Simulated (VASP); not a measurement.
Consider the following.

```
CELL_PARAMETERS angstrom
      3.80332     0.00000     0.00000
      0.00000     3.80332     0.00000
      0.00000     0.00000     3.80332
ATOMIC_POSITIONS crystal
  Tl 0.00000 0.00000 0.00000
  Br 0.50000 0.50000 0.50000
```

These are LDA (Ceperley-Alder, Perdew-Zunger), VASP's LDA PAW potentials (set 64) (plane waves; VASP 6.6.1) values and carry that method's errors. Settings: 520 eV cut-off, 7×7×7 Γ-centred mesh, Gaussian smearing of 0.050 eV, potentials Tl_d Br.

### Question
Give the stress tensor in GPa (positive for a compressed cell).

### Answer

```
1.07  0.00  0.00
0.00  1.07  0.00
0.00  0.00  1.07
```
The pressure is its mean diagonal, 1.07 GPa.

The compound is TlBr in the CsCl type structure. This cell is one point of a volume scan, at 0.97 of the reference volume.
